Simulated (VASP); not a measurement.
Here is a VASP 6.6.1 calculation.

File INCAR:

```
PREC     = Accurate       # precision mode
ENCUT    = 520            # plane-wave cutoff, eV
EDIFF    = 1E-6           # SCF threshold, eV
ISMEAR   = 0              # smearing method
SIGMA    = 0.01           # smearing width, eV
LREAL    = F              # projectors in reciprocal space
LASPH    = T              # aspherical terms in the spheres
NELM     = 80             # most SCF steps
ALGO     = Normal         # electronic algorithm
ISIF     = 2              # what is computed and relaxed
LWAVE    = F              # write WAVECAR
LCHARG   = F              # write CHGCAR
GGA      = B5             # functional
ALDAX    = 1.0          
AGGAX    = 1.0          
AGGAC    = 1.0          
ALDAC    = 0.0          
IVDW     = 13             # dispersion correction
VDW_S6   = 1.0          
VDW_S8   = 2.34076671   
VDW_A1   = 0.44488865   
VDW_A2   = 4.0933009
```

File KPOINTS:

```
regular mesh
0
Gamma
  1 1 1
```

The input POSCAR:

```
WO3
1.0
   11.0000000000      0.0000000000      0.0000000000
    0.0000000000     12.0000000000      0.0000000000
    0.0000000000      0.0000000000     12.0000000000
O W
3 1
Direct
    0.4496136400      0.5255916700      0.6124708300
    0.5686318200      0.4082166700      0.4467291700
    0.4337318200      0.5952833300      0.3931958300
    0.4378954500      0.4798500000      0.4774541700
```

Potentials or basis: VASP PAW PBE potentials, release 64 (O, W_sv).

Run with:

```sh
$ cat potpaw_PBE.64/O/POTCAR potpaw_PBE.64/W_sv/POTCAR > POTCAR
$ mpirun -np 1 vasp_gam > vasp.out
```

Q: What does it give for the dispersion energy per atom?

A: -0.049 eV.

Q: Predict the largest force.

A: 2.989 eV/Å.

Q: Predict the gap between the frontier levels.

A: 1.61 eV.

Forces on the atoms (eV/Å):
```
O    0.322  0.810  2.092
O    2.011 -0.993 -0.447
O    0.101  1.875 -1.259
W   -2.434 -1.692 -0.385
```

Caveat: the PAW data sets were made with another functional, which shifts forces and pressure a little; spin-orbit coupling is left out, which moves the levels of the heavy elements.

Run time: the BLYP+D4 single point behind this (4 atoms in its input) needed 4.6 min of wall time on one MPI rank of AMD EPYC 9R45 (Zen 5). The host was shared with other jobs.
